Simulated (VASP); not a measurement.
Consider the following.

```
Mg2Si
1.0
    0.00000     3.13245     3.18015
    3.13245     0.00000     3.18015
    3.13245     3.13245     0.00000
Mg Si
2 1
Direct
  0.25000   0.25000   0.25000
  0.75000   0.75000   0.75000
  0.00000   0.00000   0.00000
```

Method: PBE GGA, VASP's PBE PAW potentials (set 64) (plane waves; VASP 6.6.1). Numerical set-up: 480 eV cut-off, 8×8×8 Γ-centred mesh, Gaussian smearing of 0.050 eV, potentials Mg Si.

Problem. What does the run give for the energy per atom (σ→0), pressure?

Solution. 
| Item | Value |
|---|---|
| energy per atom (σ→0) | -2.967 eV/atom |
| pressure | 1.74 GPa |

Total energies compare only between runs with the same potentials, cut-off and functional.

The compound is Mg2Si in the antifluorite structure. This cell was strained or had an atom moved on purpose.
